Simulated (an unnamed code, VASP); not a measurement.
# PtSe2: VASP beside the unnamed code, part 2 of 2

Aim: how closely do two programs agree when they are given the same cell, functional and k mesh? The cell is taken from a series of runs on this material, whose earlier steps may have relaxed, scaled, displaced or heated it; both programs get it as it stands.

VASP 6.6.1 and the unnamed code.

So far: Set-up; the unnamed code: zone-centre phonons, PBE.

### Step 3. VASP: zone-centre phonons, PBE

Level of this step: PBE; plane waves and PAW (Pt, Se) (VASP).

The same cell, functional, mesh and smearing now go to VASP, with its own data sets.

Lines of VASP's logs that name or quote its potential files are left out.

Contents of INCAR:

```
SYSTEM = PtSe2
PREC = Accurate
ENCUT = 500
EDIFF = 1E-08
NELM = 120
ISMEAR = 1
SIGMA = 0.2
LREAL = .FALSE.
ALGO = Normal
GGA = PE
NBANDS = 17
LASPH = .TRUE.
LORBIT = 11
LWAVE = .FALSE.
LCHARG = .FALSE.
ISIF = 2
IBRION = 8
GGA_COMPAT = .FALSE.
NELMDL = -8
KPAR = 2
```

Contents of POSCAR:

```
PtSe2
1.0
    3.6720087987      0.0000000000      0.0000000000
   -1.8360043993      3.1800529026      0.0000000000
    0.0000000000      0.0000000000     30.4600000000
Pt Se
1 2
Direct
    0.3333333333      0.6666666667      0.3282994091
    0.6666666666      0.3333333334      0.3759527617
    0.6666666666      0.3333333334      0.2806460564
```

Contents of KPOINTS:

```
Automatic mesh
0
Gamma
15 15 1
0 0 0
```

Potentials, in the order of the species: Pt and Se (PBE family, release 64).

Command:

```
$ mpirun -np 2 vasp_std
```

Numbers of over 12 decimals in the logs are rounded to 6 here.

Log:

```text
[banner, memory and clock lines left out]
running    2 mpi-ranks, on    1 nodes
 distrk:  each k-point on    1 cores,    2 groups
 distr:  one band on    1 cores,    1 groups

 POSCAR found type information on POSCAR PtSe
 POSCAR found :  2 types and       3 ions
 LDA part: xc-table for (Slater+PW92), standard interpolation
 POSCAR, INCAR and KPOINTS ok, starting setup
 FFT: planning ... GRIDC
 FFT: planning ... GRID_SOFT
 FFT: planning ... GRID
 WAVECAR not read
 entering main loop
       N       E                     dE             d eps       ncg     rms          rms(c)
DAV:   1     0.171592138421E+03    0.17159E+03   -0.66715E+03   918   0.879E+02
DAV:   2     0.597377594588E+01   -0.16562E+03   -0.15800E+03  1562   0.154E+02
DAV:   3    -0.131292012090E+02   -0.19103E+02   -0.18882E+02  1106   0.670E+01
DAV:   4    -0.134831886684E+02   -0.35399E+00   -0.35209E+00  1229   0.106E+01
DAV:   5    -0.134888401457E+02   -0.56515E-02   -0.56508E-02  1263   0.130E+00
DAV:   6    -0.134889930973E+02   -0.15295E-03   -0.15295E-03  1265   0.192E-01
DAV:   7    -0.134889987626E+02   -0.56653E-05   -0.56651E-05  1394   0.313E-02
DAV:   8    -0.134889988994E+02   -0.13682E-06   -0.13668E-06  1276   0.353E-03    0.123E+01
DAV:   9    -0.131625016986E+02    0.32650E+00   -0.46536E+00  1231   0.159E+01    0.825E+00
DAV:  10    -0.130489440645E+02    0.11356E+00   -0.19591E+00  1116   0.128E+01    0.351E+00
DAV:  11    -0.129303222769E+02    0.11862E+00   -0.35704E-01  1113   0.499E+00    0.388E-01
DAV:  12    -0.129299946762E+02    0.32760E-03   -0.25337E-02  1180   0.108E+00    0.204E-01
DAV:  13    -0.129299247508E+02    0.69925E-04   -0.97363E-04  1218   0.215E-01    0.105E-01
DAV:  14    -0.129298974498E+02    0.27301E-04   -0.92436E-05  1207   0.629E-02    0.372E-02
[...]
DAV:  23    -0.129299935427E+02   -0.15422E-05   -0.36604E-08   917   0.660E-04    0.283E-04
DAV:  24    -0.129299939960E+02   -0.45330E-06   -0.91903E-09   951   0.341E-04    0.134E-04
DAV:  25    -0.129299942659E+02   -0.26988E-06   -0.32612E-09   958   0.165E-04    0.390E-05
DAV:  26    -0.129299944130E+02   -0.14703E-06   -0.37195E-10   956   0.104E-04    0.207E-05
DAV:  27    -0.129299945354E+02   -0.12244E-06   -0.22948E-10   940   0.694E-05    0.120E-05
DAV:  28    -0.129299945632E+02   -0.27810E-07    0.77734E-10   945   0.384E-05    0.216E-05
DAV:  29    -0.129299945771E+02   -0.13873E-07    0.76908E-10   781   0.337E-05    0.515E-06
DAV:  30    -0.129299945791E+02   -0.20129E-08    0.86813E-10   934   0.974E-06
   1 F= -.12929995E+02 E0= -.12929103E+02  d E =-.267449E-02
 Linear response reoptimize wavefunctions to high precision
DAV:   1    -0.129299945808E+02   -0.17021E-08    0.85844E-10   765   0.692E-06
DAV:   2    -0.129299945808E+02   -0.32742E-10    0.86506E-10   979   0.141E-06
 Linear response DOF=           4
 Linear response progress:
  Degree of freedom:   1/  4
       N       E                     dE             d eps       ncg     rms          rms(c)
RMM:   1    -0.257446308277E+00   -0.25745E+00   -0.27606E-01  7003   0.326E+00
RMM:   2    -0.252424356597E+00    0.50220E-02   -0.70964E-03  5956   0.484E-01    0.182E-01
RMM:   3    -0.252468655824E+00   -0.44299E-04   -0.37638E-04  5831   0.110E-01    0.111E-01
RMM:   4    -0.253090385787E+00   -0.62173E-03   -0.57478E-04  6182   0.125E-01    0.219E-02
RMM:   5    -0.253045380440E+00    0.45005E-04   -0.23676E-05  6169   0.335E-02    0.850E-03
RMM:   6    -0.253039648690E+00    0.57317E-05   -0.44534E-06  6394   0.117E-02    0.164E-03
RMM:   7    -0.253027127742E+00    0.12521E-04   -0.40479E-06  6538   0.534E-03    0.980E-04
RMM:   8    -0.253019675442E+00    0.74523E-05   -0.69713E-06  6459   0.157E-03    0.190E-04
RMM:   9    -0.253018552687E+00    0.11228E-05   -0.17286E-06  6976   0.414E-04    0.970E-05
RMM:  10    -0.253017734909E+00    0.81778E-06   -0.31350E-07  6653   0.200E-04    0.262E-05
RMM:  11    -0.253018005473E+00   -0.27056E-06   -0.25060E-07  7243   0.779E-05    0.172E-05
RMM:  12    -0.253018247949E+00   -0.24248E-06   -0.15763E-08  6820   0.465E-05    0.338E-06
RMM:  13    -0.253018318704E+00   -0.70755E-07    0.10404E-08  7082   0.305E-05    0.195E-06
RMM:  14    -0.253018293316E+00    0.25388E-07   -0.40761E-09  6620   0.248E-05    0.384E-07
RMM:  15    -0.253018299989E+00   -0.66727E-08   -0.78593E-13  5009   0.229E-05    0.172E-07
 first order change of Fermi-energy   0.33500E-04
 force on displaced ion       1 direction 1 :  -3.285  -0.005   0.000
 Linear response progress:
  Degree of freedom:   2/  4
       N       E                     dE             d eps       ncg     rms          rms(c)
RMM:   1    -0.290862332720E+00   -0.29086E+00   -0.25945E-01  1723   0.320E+00
RMM:   2    -0.284904134281E+00    0.59582E-02   -0.73301E-03  1461   0.539E-01    0.237E-01
RMM:   3    -0.285098158299E+00   -0.19402E-03   -0.16261E-03  1633   0.169E-01    0.156E-01
RMM:   4    -0.284696526193E+00    0.40163E-03   -0.75198E-04  1611   0.106E-01    0.108E-01
RMM:   5    -0.285062014690E+00   -0.36549E-03   -0.18869E-04  1590   0.770E-02    0.823E-03
RMM:   6    -0.285065278606E+00   -0.32639E-05   -0.52082E-06  1606   0.136E-02    0.438E-03
RMM:   7    -0.285060616759E+00    0.46618E-05   -0.20235E-06  1580   0.742E-03    0.111E-03
RMM:   8    -0.285056239449E+00    0.43773E-05   -0.40412E-07  1601   0.229E-03    0.661E-04
RMM:   9    -0.285053287446E+00    0.29520E-05   -0.30604E-07  1633   0.987E-04    0.192E-04
RMM:  10    -0.285053724482E+00   -0.43704E-06   -0.12352E-07  1653   0.334E-04    0.134E-04
RMM:  11    -0.285054490270E+00   -0.76579E-06   -0.43984E-07  1660   0.202E-04    0.856E-05
RMM:  12    -0.285054958430E+00   -0.46816E-06   -0.99735E-07  1669   0.355E-04    0.442E-05
RMM:  13    -0.285054620918E+00    0.33751E-06    0.78970E-07  1684   0.124E-04    0.210E-05
RMM:  14    -0.285054408212E+00    0.21271E-06    0.30497E-07  1739   0.147E-04    0.142E-05
RMM:  15    -0.285054471978E+00   -0.63767E-07   -0.10748E-07  1719   0.712E-05    0.417E-06
RMM:  16    -0.285054487965E+00   -0.15986E-07    0.19430E-07  1718   0.478E-05    0.269E-06
RMM:  17    -0.285054512418E+00   -0.24454E-07    0.57687E-08  1644   0.398E-05    0.243E-06
RMM:  18    -0.285054504758E+00    0.76600E-08    0.62335E-08  1643   0.314E-05    0.970E-07
 first order change of Fermi-energy   0.19797E-03
 force on displaced ion       1 direction 3 :   0.000  -0.000  -5.184
 Linear response progress:
  Degree of freedom:   3/  4
       N       E                     dE             d eps       ncg     rms          rms(c)
RMM:   1    -0.747488444872E-01   -0.74749E-01    0.52496E-02  9305   0.149E+00
RMM:   2    -0.738698255472E-01    0.87902E-03   -0.22816E-03  5952   0.241E-01    0.947E-02
RMM:   3    -0.738151784333E-01    0.54647E-04   -0.12230E-04  6233   0.544E-02    0.544E-02
RMM:   4    -0.738236962589E-01   -0.85178E-05   -0.37498E-05  6623   0.349E-02    0.810E-03
RMM:   5    -0.738347648156E-01   -0.11069E-04    0.24182E-07  6883   0.758E-03    0.218E-03
RMM:   6    -0.738351273830E-01   -0.36257E-06    0.52226E-07  6944   0.242E-03    0.127E-03
RMM:   7    -0.738349697474E-01    0.15764E-06    0.23033E-07  6833   0.115E-03    0.419E-04
RMM:   8    -0.738345717600E-01    0.39799E-06    0.28678E-07  6951   0.507E-04    0.839E-05
RMM:   9    -0.738346582076E-01   -0.86448E-07    0.99502E-08  7083   0.131E-04    0.389E-05
RMM:  10    -0.738347298559E-01   -0.71648E-07   -0.11464E-08  6935   0.675E-05    0.183E-05
RMM:  11    -0.738347674948E-01   -0.37639E-07   -0.13697E-08  6922   0.454E-05    0.499E-06
RMM:  12    -0.738347745597E-01   -0.70648E-08   -0.74796E-09  6963   0.287E-05    0.199E-06
 first order change of Fermi-energy   0.19708E-04
 force on displaced ion       2 direction 1 :  -2.345  -0.002   0.003
 Linear response progress:
  Degree of freedom:   4/  4
       N       E                     dE             d eps       ncg     rms          rms(c)
RMM:   1    -0.115622779530E+00   -0.11562E+00    0.51876E-02  2018   0.144E+00
RMM:   2    -0.114836727533E+00    0.78605E-03   -0.20308E-03  1493   0.246E-01    0.215E-01
RMM:   3    -0.114655370585E+00    0.18136E-03   -0.46134E-04  1622   0.958E-02    0.122E-01
RMM:   4    -0.114662400465E+00   -0.70299E-05   -0.61288E-04  1682   0.968E-02    0.989E-02
RMM:   5    -0.114420599631E+00    0.24180E-03   -0.14920E-04  1633   0.496E-02    0.116E-02
RMM:   6    -0.114425195830E+00   -0.45962E-05   -0.44764E-06  1632   0.124E-02    0.570E-03
RMM:   7    -0.114431750643E+00   -0.65548E-05   -0.19607E-06  1607   0.768E-03    0.172E-03
RMM:   8    -0.114430658418E+00    0.10922E-05   -0.19893E-07  1624   0.145E-03    0.576E-04
RMM:   9    -0.114429541616E+00    0.11168E-05   -0.75957E-08  1648   0.677E-04    0.138E-04
RMM:  10    -0.114429838180E+00   -0.29656E-06   -0.46409E-08  1659   0.230E-04    0.665E-05
RMM:  11    -0.114430322503E+00   -0.48432E-06   -0.19178E-07  1670   0.201E-04    0.356E-05
RMM:  12    -0.114430618780E+00   -0.29628E-06   -0.69443E-07  1682   0.162E-04    0.225E-05
RMM:  13    -0.114430895392E+00   -0.27661E-06    0.21327E-07  1722   0.129E-04    0.151E-05
RMM:  14    -0.114430985345E+00   -0.89953E-07   -0.13997E-07  1725   0.841E-05    0.791E-06
RMM:  15    -0.114431020131E+00   -0.34786E-07    0.34972E-09  1726   0.510E-05    0.537E-06
RMM:  16    -0.114431036603E+00   -0.16472E-07    0.30005E-08  1690   0.456E-05    0.304E-06
RMM:  17    -0.114431037050E+00   -0.44724E-09   -0.62248E-08  1601   0.371E-05    0.118E-06
 first order change of Fermi-energy  -0.95112E+00
 force on displaced ion       2 direction 3 :   0.000   0.000  -6.597
 Linear response finished
```

Hardware: 2 MPI ranks of Intel Xeon 6975P-C (Granite Rapids), shared host.

From OUTCAR (step 3):

```text
ion  position               nearest neighbor table
   1  0.333  0.667  0.328-   2 2.57   2 2.57   2 2.57   3 2.57   3 2.57   3 2.57
   2  0.667  0.333  0.376-   1 2.57   1 2.57   1 2.57
   3  0.667  0.333  0.281-   1 2.57   1 2.57   1 2.57

  LATTYP: Found a hexagonal cell.
 ALAT       =     3.6720087987
 C/A-ratio  =     8.2951870951

 Subroutine GETGRP returns: Found 12 space group operations
 (whereof  6 operations were pure point group operations)

The static configuration has the point symmetry C_3v.
 The point group associated with its full space group is D_3h.

 Found     27 irreducible k-points:

   k-points           NKPTS =     27   k-points in BZ     NKDIM =     27   number of bands    NBANDS=     17

   dimension x,y,z NGX =    28 NGY =   28 NGZ =  224
   dimension x,y,z NGXF=    56 NGYF=   56 NGZF=  448

   ENCUT  =  500.0 eV  36.75 Ry    6.06 a.u.   6.69  6.69 55.54*2*pi/ulx,y,z

   NELECT =      22.0000    total number of electrons

 k-points in reciprocal lattice and weights: Automatic mesh
   0.00000000  0.00000000  0.00000000       0.004
   0.06666667  0.00000000  0.00000000       0.027
   0.13333333  0.00000000  0.00000000       0.027
   0.20000000 -0.00000000  0.00000000       0.027
   0.26666667  0.00000000  0.00000000       0.027
   0.33333333 -0.00000000  0.00000000       0.027
   0.40000000 -0.00000000  0.00000000       0.027
   0.46666667 -0.00000000  0.00000000       0.027
   0.06666667  0.06666667  0.00000000       0.027
[...]
0.33333333  0.26666667  0.00000000       0.053
   0.33333333  0.33333333  0.00000000       0.009

 average (electrostatic) potential at core
       1 -77.3384       2 -62.1371       3 -62.1371

  Total       -0.3859528     -0.3859528     -0.0114494     -0.0000000      0.0000000      0.0000000
  in kB       -1.7385085     -1.7385085     -0.0515733     -0.0000000      0.0000000      0.0000000
  external PRESSURE =      -1.1761967 kB  Pullay stress =       0.0000000 kB

  energy-cutoff  :      500.00
  volume of cell :      355.69
      direct lattice vectors                 reciprocal lattice vectors
     3.672008799  0.000000000  0.000000000     0.272330502  0.157230089  0.000000000
    -1.836004399  3.180052903  0.000000000     0.000000000  0.314460177  0.000000000
     0.000000000  0.000000000 30.460000000     0.000000000  0.000000000  0.032829941

 POSITION                                       TOTAL-FORCE (eV/Angst)
 -----------------------------------------------------------------------------------
     -0.00000      2.12004     10.00000        -0.000000      0.000000     -0.000000
      1.83600      1.06002     11.45152         0.000000     -0.000000      0.000636
      1.83600      1.06002      8.54848        -0.000000     -0.000000     -0.000636
 -----------------------------------------------------------------------------------
    total drift:                                0.000001     -0.000000     -0.000003

 Eigenvectors and eigenvalues of the dynamical matrix
 ----------------------------------------------------

   1 f  =    5.726965 THz    35.983583 2PiTHz  191.030994 cm-1    23.684814 meV
             X         Y         Z           dx          dy          dz
     -0.000000  2.120035 10.000000    -0.000000   -0.000000   -0.000000
      1.836004  1.060018 11.451521    -0.000000   -0.000000   -0.707107
      1.836004  1.060018  8.548479     0.000000    0.000000    0.707107

   2 f  =    3.812552 THz    23.954970 2PiTHz  127.173042 cm-1    15.767441 meV
             X         Y         Z           dx          dy          dz
     -0.000000  2.120035 10.000000    -0.000000   -0.000000    0.668463
      1.836004  1.060018 11.451521    -0.000000   -0.000000   -0.525907
      1.836004  1.060018  8.548479     0.000000    0.000000   -0.525907

   3 f  =    3.068345 THz    19.278981 2PiTHz  102.348979 cm-1    12.689650 meV
             X         Y         Z           dx          dy          dz
     -0.000000  2.120035 10.000000     0.000000   -0.000000    0.000000
      1.836004  1.060018 11.451521     0.470197    0.528123   -0.000000
      1.836004  1.060018  8.548479    -0.470197   -0.528123   -0.000000

   4 f  =    3.068345 THz    19.278981 2PiTHz  102.348979 cm-1    12.689650 meV
             X         Y         Z           dx          dy          dz
     -0.000000  2.120035 10.000000     0.000000    0.000000   -0.000000
      1.836004  1.060018 11.451521     0.528123   -0.470197   -0.000000
      1.836004  1.060018  8.548479    -0.528123    0.470197   -0.000000

   5 f  =    3.036513 THz    19.078972 2PiTHz  101.287159 cm-1    12.558002 meV
             X         Y         Z           dx          dy          dz
     -0.000000  2.120035 10.000000    -0.444255   -0.498985   -0.000000
      1.836004  1.060018 11.451521     0.349863    0.392965    0.000000
      1.836004  1.060018  8.548479     0.349863    0.392965    0.000000

   6 f  =    3.036513 THz    19.078972 2PiTHz  101.287159 cm-1    12.558002 meV
             X         Y         Z           dx          dy          dz
     -0.000000  2.120035 10.000000     0.498985   -0.444255   -0.000000
      1.836004  1.060018 11.451521    -0.392965    0.349863   -0.000000
      1.836004  1.060018  8.548479    -0.392965    0.349863   -0.000000

   7 f/i=    0.002002 THz     0.012579 2PiTHz    0.066782 cm-1     0.008280 meV
             X         Y         Z           dx          dy          dz
     -0.000000  2.120035 10.000000    -0.000000   -0.000000   -0.743745
      1.836004  1.060018 11.451521    -0.000000   -0.000000   -0.472675
      1.836004  1.060018  8.548479    -0.000000   -0.000000   -0.472675

   8 f/i=    0.003105 THz     0.019509 2PiTHz    0.103568 cm-1     0.012841 meV
             X         Y         Z           dx          dy          dz
     -0.000000  2.120035 10.000000     0.703457   -0.242487   -0.000000
      1.836004  1.060018 11.451521     0.446623   -0.153955   -0.000000
      1.836004  1.060018  8.548479     0.446623   -0.153955   -0.000000

   9 f/i=    0.003105 THz     0.019509 2PiTHz    0.103568 cm-1     0.012841 meV
             X         Y         Z           dx          dy          dz
     -0.000000  2.120035 10.000000     0.242487    0.703457   -0.000000
      1.836004  1.060018 11.451521     0.153955    0.446623   -0.000000
      1.836004  1.060018  8.548479     0.153955    0.446623   -0.000000

 ELASTIC MODULI CONTR FROM IONIC RELAXATION (kBar)
 Direction    XX          YY          ZZ          XY          YZ          ZX
 --------------------------------------------------------------------------------
 XX        -162.4156    -71.6327   -153.4772     -0.0000     -0.0000      0.0000
 YY         -71.6327   -162.4156   -153.4772     -0.0000     -0.0000      0.0000
 ZZ        -153.4772   -153.4772   -201.2855     -0.0000     -0.0000      0.0000
 XY          -0.0000     -0.0000     -0.0000    -45.3915     -0.0000     -0.0000
 YZ          -0.0000     -0.0000     -0.0000     -0.0000    -54.8548     -0.0000
 ZX           0.0000      0.0000      0.0000     -0.0000     -0.0000    -54.3755
 --------------------------------------------------------------------------------
```

### Step 4. Side by side

Known differences besides the potentials themselves: the unnamed code cuts the interaction across the vacuum, VASP repeats the sheet without a dipole correction; the data sets hold 50 valence electrons in the unnamed code (on its PAW soft_1 files) and 22 in VASP; the cutoff is 420 eV in the unnamed code and 500 eV in VASP. Total energies have different zeros and are not compared.

Both answers:

```tsv
quantity	unnamed code	VASP	difference
optical mode 1 to 2 (cm⁻¹)	100.1	101.3	-1.18 %
optical mode 3 to 4 (cm⁻¹)	101.2	102.3	-1.13 %
optical mode 5 (cm⁻¹)	125.0	127.2	-1.70 %
optical mode 6 (cm⁻¹)	190.4	191.0	-0.34 %
```

Modes are paired by rising frequency, not by their patterns, so a pair may set unlike modes beside each other; they are those without the splitting of longitudinal modes. Where the cell holds vacuum, a pressure given here is an average over it and none of the material.

### Step 5. What came out

| Quantity | Value |
| --- | --- |
| r.m.s. difference of the optical zone-centre modes, each program's sorted by frequency (zone-centre phonons, PBE) | 1.3 cm⁻¹ |
| difference in optical mode 5 (zone-centre phonons, PBE) | -1.7 % |

In words: The r.m.s. difference of the optical zone-centre modes, each program's sorted by frequency is 1.3 cm⁻¹ (zone-centre phonons, PBE). The data sets hold unlike numbers of valence electrons (50 in the unnamed code and 22 in VASP), so part of the differences may come from the potentials. Among the rows given in per cent, the largest difference of the zone-centre phonons, PBE pair is in optical mode 5, -1.7 %. Such differences can come from data sets, numerical settings and the points named under the comparisons, not from the functional's error against experiment.

[Lines on the potential files, build, host, timing and source positions are cut from VASP's logs without a mark.]

[Logs are printed without paths, hosts, clocks, repeated set-up lines and the standing remarks that a program may print on its own settings, such as how far it seeks lower states.]

[Hosts, paths, dates, database ids (printed as entryN), source tags and the programs' standing remarks are cut or masked in the printed files.]

[VASP runs that did not converge can be left out without a line of their own.]
